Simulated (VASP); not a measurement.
Level of theory: PBE GGA with D3 dispersion (Becke-Johnson damping), VASP's PBE PAW potentials (set 64) (plane waves; VASP 6.6.1).

VASP input:

### POSCAR
```
Ge(111) with 4 Br
1
    8.1458700000     0.0000000000     0.0000000000
   -4.0729350000     7.0545300000     0.0000000000
    0.0000000000     0.0000000000    29.7179970000
Ge H Br
32 4 4
Direct
  0.0000000000   0.0000000000   0.3083614376
  0.1666670000   0.3333330000   0.3346850718
  0.1666670000   0.3333330000   0.4179412128
  0.3333330000   0.1666670000   0.4455029147
  0.3333330000   0.1666670000   0.5288121943
  0.0000000000   0.0000000000   0.5563962777
  0.0000000000   0.0000000000   0.6400209939
  0.1666670000   0.3333330000   0.6665535077
  0.0000000000   0.5000000000   0.3083614376
  0.1666670000   0.8333330000   0.3346850718
  0.1666670000   0.8333330000   0.4179412128
  0.3333330000   0.6666670000   0.4455029147
  0.3333330000   0.6666670000   0.5288121943
  1.0000000000   0.5000000000   0.5563962777
  0.0000000000   0.5000000000   0.6400209939
  0.1666670000   0.8333330000   0.6665535077
  0.5000000000   0.0000000000   0.3083614376
  0.6666670000   0.3333330000   0.3346850718
  0.6666670000   0.3333330000   0.4179412128
  0.8333330000   0.1666670000   0.4455029147
  0.8333330000   0.1666670000   0.5288121943
  0.5000000000   0.0000000000   0.5563962777
  0.5000000000   0.0000000000   0.6400209939
  0.6666670000   0.3333330000   0.6665535077
  0.5000000000   0.5000000000   0.3083614376
  0.6666670000   0.8333330000   0.3346850718
  0.6666670000   0.8333330000   0.4179412128
  0.8333330000   0.6666670000   0.4455029147
  0.8333330000   0.6666670000   0.5288121943
  0.5000000000   0.5000000000   0.5563962777
  0.5000000000   0.5000000000   0.6400209939
  0.6666670000   0.8333330000   0.6665535077
  0.0000000000   0.0000000000   0.2555845841
  0.0000000000   0.5000000000   0.2555845841
  0.5000000000   0.0000000000   0.2555845841
  0.5000000000   0.5000000000   0.2555845841
  0.1666670000   0.8333330000   0.7451938053
  0.1666670000   0.3333330000   0.7451938053
  0.6666670000   0.8333330000   0.7451938053
  0.6666670000   0.3333330000   0.7451938053
```

KPOINTS:
```
Automatic mesh
0
Gamma
4 4 1
0 0 0
```

### INCAR
```
EDIFF  =  1E-6   ! SCF stop (eV)
LMAXMIX  =  4
LVHAR  =  .True.
SYMPREC  =  1E-4
LWAVE  =  .False.
ISMEAR  =  0   ! Gaussian
PREC  =  Normal
GGA  =  PE   ! PBE
ALGO  =  Normal   ! blocked Davidson
IDIPOL  =  3
LORBIT  =  11
LREAL  =  Auto   ! projection in real space or not
NELMIN  =  4
SYSTEM  =  Ge(111) with 4 Br
DIPOL  =  0.5 0.5 0.5
NELM  =  100
IVDW  =  12   ! D3, Becke-Johnson
SIGMA  =  0.05   ! width (eV)
LCHARG  =  .False.
LDIPOL  =  .True.
LASPH  =  .True.
ENCUT  =  450   ! plane-wave cut-off (eV)
```

POTCAR, in this order: Ge H Br (PBE.64 set). Program: vasp_std. Read from the step before: WAVECAR.

Output

OSZICAR:
```
       N       E                     dE             d eps       ncg     rms          rms(c)
DAV:   1    -0.165572365344E+03   -0.16557E+03   -0.30939E-05  1011   0.257E-02    0.509E-03
DAV:   2    -0.165572360444E+03    0.48999E-05   -0.13773E-05  1022   0.163E-02    0.250E-03
DAV:   3    -0.165572359796E+03    0.64764E-06   -0.50938E-06   851   0.668E-03    0.193E-03
DAV:   4    -0.165572359799E+03   -0.26148E-08   -0.18426E-06   535   0.323E-03
   1 F= -.17443588E+03 E0= -.17443540E+03  d E =-.962229E-03
```

File OUTCAR:
```
------------------------ aborting loop because EDIFF is reached ----------------------------------------
 Edisp (eV)   -8.86352
  FORCE on cell =-STRESS in cart. coord.  units (eV):
  Direction    XX          YY          ZZ          XY          YZ          ZX
  --------------------------------------------------------------------------------------
  Total      -3.24222    -3.24222    -0.81926     0.00000     0.00000     0.00000
  in kB      -3.04178    -3.04178    -0.76861     0.00000     0.00000     0.00000
  external pressure =       -2.28 kB  Pullay stress =        0.00 kB
  volume of cell :     1707.75
      direct lattice vectors                 reciprocal lattice vectors
     8.145870000  0.000000000  0.000000000     0.122761596  0.070876444  0.000000000
    -4.072935000  7.054530000  0.000000000     0.000000000  0.141752888  0.000000000
     0.000000000  0.000000000 29.717997000     0.000000000  0.000000000  0.033649643
 POSITION                                       TOTAL-FORCE (eV/Angst)
 -----------------------------------------------------------------------------------
      0.00000      0.00000      9.16388         0.000000      0.000000      0.000517
      0.00000      2.35151      9.94617         0.000000     -0.000000      0.024178
      0.00000      2.35151     12.42038         0.000000     -0.000000     -0.020783
      2.03646      1.17576     13.23945        -0.000000      0.000000     -0.019829
      2.03646      1.17576     15.71524         0.000000      0.000000     -0.016889
      0.00000      0.00000     16.53498         0.000000     -0.000000      0.020344
      0.00000      0.00000     19.02014         0.000000      0.000000      0.030083
      0.00000      2.35151     19.80864        -0.000000      0.000000     -0.008940
     -2.03647      3.52726      9.16388         0.000000     -0.000000      0.000517
     -2.03646      5.87877      9.94617         0.000000     -0.000000      0.024178
     -2.03646      5.87877     12.42038         0.000000     -0.000000     -0.020783
     -0.00000      4.70302     13.23945        -0.000000     -0.000000     -0.019829
     -0.00000      4.70302     15.71524         0.000000      0.000000     -0.016889
     -2.03647      3.52726     16.53498         0.000000     -0.000000      0.020344
     -2.03647      3.52726     19.02014         0.000000      0.000000      0.030083
     -2.03646      5.87877     19.80864        -0.000000      0.000000     -0.008940
      4.07294      0.00000      9.16388         0.000000      0.000000      0.000517
      4.07294      2.35151      9.94617        -0.000000      0.000000      0.024178
      4.07294      2.35151     12.42038         0.000000     -0.000000     -0.020783
      6.10940      1.17576     13.23945         0.000000      0.000000     -0.019829
      6.10940      1.17576     15.71524         0.000000      0.000000     -0.016889
      4.07294      0.00000     16.53498         0.000000     -0.000000      0.020344
      4.07294      0.00000     19.02014         0.000000      0.000000      0.030083
      4.07294      2.35151     19.80864        -0.000000      0.000000     -0.008940
      2.03647      3.52726      9.16388         0.000000     -0.000000      0.000517
      2.03647      5.87877      9.94617         0.000000      0.000000      0.024178
      2.03647      5.87877     12.42038         0.000000     -0.000000     -0.020783
      4.07293      4.70302     13.23945         0.000000     -0.000000     -0.019829
      4.07293      4.70302     15.71524         0.000000      0.000000     -0.016889
      2.03647      3.52726     16.53498         0.000000     -0.000000      0.020344
      2.03647      3.52726     19.02014         0.000000      0.000000      0.030083
      2.03647      5.87877     19.80864        -0.000000     -0.000000     -0.008940
      0.00000      0.00000      7.59546         0.000000     -0.000000      0.003273
     -2.03647      3.52726      7.59546         0.000000     -0.000000      0.003273
      4.07294      0.00000      7.59546         0.000000     -0.000000      0.003273
      2.03647      3.52726      7.59546         0.000000     -0.000000      0.003273
     -2.03646      5.87877     22.14567        -0.000000     -0.000000     -0.011954
      0.00000      2.35151     22.14567        -0.000000     -0.000000     -0.011954
      2.03647      5.87877     22.14567        -0.000000      0.000000     -0.011954
      4.07294      2.35151     22.14567        -0.000000     -0.000000     -0.011954
 -----------------------------------------------------------------------------------
    total drift:                               -0.013150      0.007594      0.028378
  FREE ENERGIE OF THE ION-ELECTRON SYSTEM (eV)
  ---------------------------------------------------
  free  energy   TOTEN  =      -174.4358786207 eV

  energy  without entropy=     -174.4349163920  energy(sigma->0) =     -174.43539751

 total charge

# of ion       s       p       d       tot
------------------------------------------
    1        1.109   1.287   0.068   2.464
    2        1.122   1.242   0.055   2.420
    3        1.128   1.225   0.056   2.409
    4        1.131   1.220   0.056   2.407
    5        1.132   1.218   0.056   2.406
    6        1.131   1.218   0.055   2.405
    7        1.139   1.230   0.054   2.423
    8        1.126   1.166   0.084   2.376
    9        1.109   1.287   0.068   2.464
   10        1.122   1.242   0.055   2.420
   11        1.128   1.225   0.056   2.409
   12        1.131   1.220   0.056   2.407
   13        1.132   1.218   0.056   2.406
   14        1.131   1.218   0.055   2.405
   15        1.139   1.230   0.054   2.423
   16        1.126   1.166   0.084   2.376
   17        1.109   1.287   0.068   2.464
   18        1.122   1.242   0.055   2.420
   19        1.128   1.225   0.056   2.409
   20        1.131   1.220   0.056   2.407
   21        1.132   1.218   0.056   2.406
   22        1.131   1.218   0.055   2.405
   23        1.139   1.230   0.054   2.423
   24        1.126   1.166   0.084   2.376
   25        1.109   1.287   0.068   2.464
   26        1.122   1.242   0.055   2.420
   27        1.128   1.225   0.056   2.409
   28        1.131   1.220   0.056   2.407
   29        1.132   1.218   0.056   2.406
   30        1.131   1.218   0.055   2.405
   31        1.139   1.230   0.054   2.423
   32        1.126   1.166   0.084   2.376
   33        0.528   0.011   0.000   0.539
   34        0.528   0.011   0.000   0.539
   35        0.528   0.011   0.000   0.539
   36        0.528   0.011   0.000   0.539
   37        1.620   3.208   0.019   4.847
   38        1.620   3.208   0.019   4.847
   39        1.620   3.208   0.019   4.847
   40        1.620   3.208   0.019   4.847
--------------------------------------------------
tot         44.670  52.097   2.013  98.779
```
(Selected blocks of OUTCAR.)

File OUTCAR:
```
 val. band max:       -0.8136765668   @ k =   0.0000   0.0000   0.0000

 cond. band min:      -0.6854194759   @ k =   0.0000   0.0000   0.0000


 Fermi energy:        -0.7441061138

 k-point     1 :       0.0000    0.0000    0.0000
  band No.  band energies     occupation
      1     -15.6836      2.00000
      2     -15.4652      2.00000
      3     -15.4652      2.00000
      4     -15.4652      2.00000
      5     -13.0420      2.00000
      6     -12.6340      2.00000
      7     -12.0243      2.00000
      8     -11.4108      2.00000
      9     -11.1363      2.00000
     10     -11.1363      2.00000
     11     -11.1363      2.00000
     12     -10.8787      2.00000
     13     -10.8787      2.00000
     14     -10.8787      2.00000
     15     -10.4533      2.00000
     16     -10.4533      2.00000
     17     -10.4533      2.00000
     18      -9.8621      2.00000
     19      -9.8621      2.00000
     20      -9.8621      2.00000
     21      -9.1763      2.00000
     22      -9.1763      2.00000
     23      -9.1763      2.00000
     24      -8.4765      2.00000
     25      -8.4765      2.00000
     26      -8.4765      2.00000
     27      -8.0651      2.00000
     28      -8.0650      2.00000
     29      -8.0650      2.00000
     30      -8.0626      2.00000
     31      -8.0626      2.00000
     32      -8.0625      2.00000
     33      -7.8527      2.00000
     34      -6.8921      2.00000
     35      -5.5657      2.00000
     36      -4.8819      2.00000
     37      -4.8819      2.00000
     38      -4.8819      2.00000
     39      -4.7507      2.00000
     40      -4.7507      2.00000
     41      -4.7507      2.00000
     42      -4.1574      2.00000
     43      -4.1574      2.00000
     44      -4.1574      2.00000
     45      -3.9459      2.00000
     46      -3.8763      2.00000
     47      -3.8763      2.00000
     48      -3.8763      2.00000
     49      -3.6391      2.00000
     50      -3.6391      2.00000
     51      -3.6391      2.00000
...
```

The cell is a thin slab with vacuum, built from Ge (diamond).
